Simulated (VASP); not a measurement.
# Sr4CO in VASP: single point with PBE

Aim: the single point of Sr4CO with PBE.

Everything below comes from runs of VASP 6.6.1. Logs are shortened: lines on timing, memory, paths and dates and some standing lists are left out, and cuts for length are marked.

### Step 1. The cell of the first run

The cell holds a slab with vacuum, 6 atoms: a = 4.299 Å, b = 4.299 Å, c = 30.856 Å, α = 90.00°, β = 90.00°, γ = 90.00°.

### Step 2. Single point, PBE

The input, INCAR:

```
PREC = Accurate
ENCUT = 520
EDIFF = 1E-7
ISMEAR = -1
SIGMA = 0.1
LREAL = F
LASPH = T
NELM = 60
ALGO = Normal
ISIF = 2
LWAVE = F
LCHARG = T
LDIPOL = T
IDIPOL = 3
DIPOL = 0.5 0.5 0.523
GGA = PE
LELF = T
LVHAR = T
LVACPOTAV = T
NBANDS = 34
```

The input, KPOINTS:

```
Automatic mesh
0
Gamma
  7 7 1
```

The input, POSCAR:

```
Sr4CO
1.0
    4.2992092296      0.0000000000      0.0000000000
    0.0000000000      4.2992092296      0.0000000000
    0.0000000000      0.0000000000     30.8557586455
Sr C O
4 1 1
Direct
    0.5000000000      0.5000000000      0.2916797510
    0.0000000000      0.0000000000      0.3902026892
    0.5000000000      0.5000000000      0.4873759909
    0.0000000000      0.0000000000      0.5852129117
    0.0000000000      0.0000000000      0.6745732894
    0.0000000000      0.0000000000      0.7117324882
```

Potentials or basis: VASP PAW PBE potentials, release 64 (Sr_sv, C, O).

Started as:

```sh
$ cat potpaw_PBE.64/Sr_sv/POTCAR potpaw_PBE.64/C/POTCAR potpaw_PBE.64/O/POTCAR > POTCAR
$ mpirun -np 1 vasp_std > vasp.out
```

OUTCAR:

```text
PREC = Accurate
   ENCUT = 520
   EDIFF = 1E-7
   ISMEAR = -1
   LREAL = F
   LASPH = T
   NELM = 60
   ISIF = 2
   GGA = PE

 ion  position               nearest neighbor table
   1  0.500  0.500  0.292-   2 4.30   2 4.30   2 4.30   2 4.30
   2  0.000  0.000  0.390-   3 4.27   3 4.27   3 4.27   3 4.27   1 4.30   1 4.30   1 4.30   1 4.30

   3  0.500  0.500  0.487-   2 4.27   2 4.27   2 4.27   2 4.27   4 4.28   4 4.28   4 4.28   4 4.28

   4  0.000  0.000  0.585-   5 2.76   3 4.28   3 4.28   3 4.28   3 4.28
   5  0.000  0.000  0.675-   6 1.15   4 2.76
   6  0.000  0.000  0.712-   5 1.15

  LATTYP: Found a simple tetragonal cell.
 ALAT       =     4.2992092296
 C/A-ratio  =     7.1770776898

  Lattice vectors:

 A1 = (   4.2992092296,   0.0000000000,   0.0000000000)
 A2 = (   0.0000000000,   4.2992092296,   0.0000000000)
 A3 = (   0.0000000000,   0.0000000000,  30.8557586455)

Analysis of symmetry for initial positions (statically):
=====================================================================
 Subroutine PRICEL returns:
 Original cell was already a primitive cell.

 Routine SETGRP: Setting up the symmetry group for a
 simple tetragonal supercell.

 Subroutine GETGRP returns: Found  8 space group operations
 (whereof  8 operations were pure point group operations)
 out of a pool of 16 trial point group operations.

The static configuration has the point symmetry C_4v.

Analysis of symmetry for dynamics (positions and initial velocities):
=====================================================================
 Subroutine PRICEL returns:
 Original cell was already a primitive cell.

 Routine SETGRP: Setting up the symmetry group for a
 simple tetragonal supercell.

 Subroutine GETGRP returns: Found  8 space group operations
 (whereof  8 operations were pure point group operations)
 out of a pool of 16 trial point group operations.

The dynamic configuration has the point symmetry C_4v.

 Subroutine INISYM returns: Found  8 space group operations
 (whereof  8 operations are pure point group operations),
 and found     1 'primitive' translations

----------------------------------------------------------------------------------------

[... 87 lines left out ...]
   EDIFFG = 0.1E-05   stopping-criterion for IOM
   NSW    =      0    number of steps for IOM
   IBRION =     -1    ionic relax: 0-MD 1-quasi-New 2-CG
   NFREE  =      0    steps in history (QN), initial steepest desc. (CG)
   ISIF   =      2    stress and relaxation
   ISYM   =      2    0-nonsym 1-usesym 2-fastsym
   POTIM  = 0.5000    time-step for ionic-motion
   TEBEG  =    0.0;   TEEND  =   0.0 temperature during run
   PSTRESS=    0.0 pullay stress
   NELECT =      50.0000    total number of electrons
   NUPDOWN=      -1.0000    fix difference up-down
   EMIN   =  10.00;   EMAX   =-10.00  energy-range for DOS
   EFERMI =   0.00;   METHOD = LEGACY
   ISMEAR =    -1;   SIGMA  =   0.10  broadening in eV -4-tet -1-fermi 0-gaus
   EFERMI_NEDOS =   21; number of points for ismear=-14 and -15
   IALGO  =     38    algorithm
   IMIX   =      4    mixing-type and parameters
     AMIX     =   0.40;   BMIX     =  1.00
     AMIX_MAG =   1.60;   BMIX_MAG =  1.00
  volume/ion in A,a.u.               =      95.05       641.44
  Fermi-wavevector in a.u.,A,eV,Ry     =   0.727267  1.374335  7.196351  0.528917
  Thomas-Fermi vector in A             =   1.818447
   LORBIT       =      0    0 simple, 1 ext, 2 COOP (PROOUT), +10 PAW based schemes
   GGA     = PE    functional components
   LHFCALC =     F    Hartree Fock is set to
   AEXX    =    0.0000 exact exchange contribution
   IVDW    =     0    specifies the selected vdW correction
   LEPSILON=     F    determine dielectric tensor
   LRPA    =     F    only Hartree local field effects (RPA)
 non-spin polarized calculation
  energy-cutoff  :      520.00
  volume of cell :      570.31
 maximum number of plane-waves:     15426
 NGX is ok and might be reduce to    32
   NGX = 15   NGY = 15   NGZ =115

 dipolmoment           0.000000      0.000000     -0.350096 electrons x Angstroem

 number of electron      49.9999991 magnetization

 dipolmoment           0.000000      0.000000      0.143343 electrons x Angstroem

 Free energy of the ion-electron system (eV)
  ---------------------------------------------------
  ext. energy  EPLUGINS =         0.00000000
  ---------------------------------------------------
  free energy    TOTEN  =       -21.05783819 eV

  energy without entropy =      -20.84686875  energy(sigma->0) =      -20.95235347

 E-fermi :  -1.1362     XC(G=0):  -3.8347

 val. band max:       -1.1717355811   @ k =   0.4286   0.1429   0.0000
 cond. band min:      -1.1281606465   @ k =   0.4286   0.2857   0.0000
 fundamental gap:      0.0435749345
 Fermi energy:        -1.1361784821

 k-point     1 :       0.0000    0.0000    0.0000
  band No.  band energies     occupation
      1     -38.2967      2.00000
      2     -37.7966      2.00000
      3     -37.6949      2.00000
      4     -37.6634      2.00000
      5     -26.5964      2.00000
      6     -20.3103      2.00000
[... 359 lines left out ...]
     33      -0.1147      0.00007
     34       0.3610      0.00000

------------------------ aborting loop because EDIFF is reached ----------------------------------------

  FORCE on cell =-STRESS in cart. coord.  units (eV):
  Direction    XX          YY          ZZ          XY          YZ          ZX
  --------------------------------------------------------------------------------------
  -------------------------------------------------------------------------------------
  Total       -0.9470510     -0.9470510      0.7743569      0.0000000      0.0000000     -0.0000000
  in kB       -2.6605446     -2.6605446      2.1753962      0.0000000      0.0000000     -0.0000000
  external PRESSURE =      -1.0485643 kB  Pullay stress =       0.0000000 kB

 VOLUME and BASIS-vectors are now :
 -----------------------------------------------------------------------------
  energy-cutoff  :      520.00
  volume of cell :      570.31
      direct lattice vectors                 reciprocal lattice vectors
     4.299209230  0.000000000  0.000000000     0.232600915  0.000000000  0.000000000
     0.000000000  4.299209230  0.000000000     0.000000000  0.232600915  0.000000000
     0.000000000  0.000000000 30.855758645     0.000000000  0.000000000  0.032408861

 POSITION                                       TOTAL-FORCE (eV/Angst)
 -----------------------------------------------------------------------------------
      2.14960      2.14960      9.00000         0.000000      0.000000      0.079181
      0.00000      0.00000     12.04000         0.000000      0.000000     -0.085200
      2.14960      2.14960     15.03836        -0.000000     -0.000000      0.002531
      0.00000      0.00000     18.05719         0.000000      0.000000     -0.005813
      0.00000      0.00000     20.81447         0.000000      0.000000     -0.882661
      0.00000      0.00000     21.96105         0.000000      0.000000      0.891962
 -----------------------------------------------------------------------------------
    total drift:                                0.000000      0.000000      0.000809

  FREE ENERGIE OF THE ION-ELECTRON SYSTEM (eV)
  ---------------------------------------------------
  free  energy   TOTEN  =       -21.0578381905 eV

  energy  without entropy=      -20.8468687532  energy(sigma->0) =      -20.95235347

 vacuum level on the upper side and lower side of the slab         2.826         1.422
```

It took 11 min on 1 thread of Intel Xeon Platinum 8488C (Sapphire Rapids), shared host; peak memory 0.64 GiB.

What came out:

```
Free energy            : -21.0578 eV
Largest force          : 0.892 eV/Å
Band gap on the k mesh : zero (bands 25 and 26 overlap by 0.23 eV)
```

Forces in eV/Å, atoms in the order of the input:
```
Sr   0.000  0.000  0.079
Sr   0.000  0.000 -0.085
Sr   0.000  0.000  0.003
Sr   0.000  0.000 -0.006
C    0.000  0.000 -0.883
O    0.000  0.000  0.892
```
